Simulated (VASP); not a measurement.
MgSe (rock salt), at 1.04 of the tabulated volume:

```yaml
crystal:
  lattice:
    - [0.00000, 2.76593, 2.76593]
    - [2.76593, 0.00000, 2.76593]
    - [2.76593, 2.76593, 0.00000]
  atoms:
    - { symbol: Mg, position: [0.00000, 0.00000, 0.00000] }
    - { symbol: Se, position: [0.50000, 0.50000, 0.50000] }
```

The lowest empty band near X, direction across the valley's axis, from mBJ (TB09) with spin-orbit coupling in VASP (PAW); its two spin partners are averaged. The gap over the points computed is 2.58 eV, and the next band on that side lies 2.05 eV away at the edge.

Numerical set-up: 400 eV cut-off, 9×9×9 Γ-centred mesh, Gaussian smearing of 0.050 eV, potentials Mg Se.

```csv
distance from the edge in k (1/Å),distance in energy (meV)
0.018,4.5
0.025,8.6
0.035,16.8
0.050,34.2
0.070,66.6
```

Task: Fit a parabola, E = ħ²k²/2m* (ħ²/2m0 = 3.810 eV Å²), and predict the row at 0.095 1/Å.

Result: The parabola gives an electron mass of m* = 0.280 m0, and so 122.9 meV. The run gave 121.6 meV, -1.3 meV from the fit, since the band rises more slowly than a parabola farther from the edge.

Left out are points under 3 meV from the edge, since the levels carry 0.1 meV, and points farther than half the way to the next band.

The compound is MgSe in the rock salt structure. The cell was not relaxed at this level.
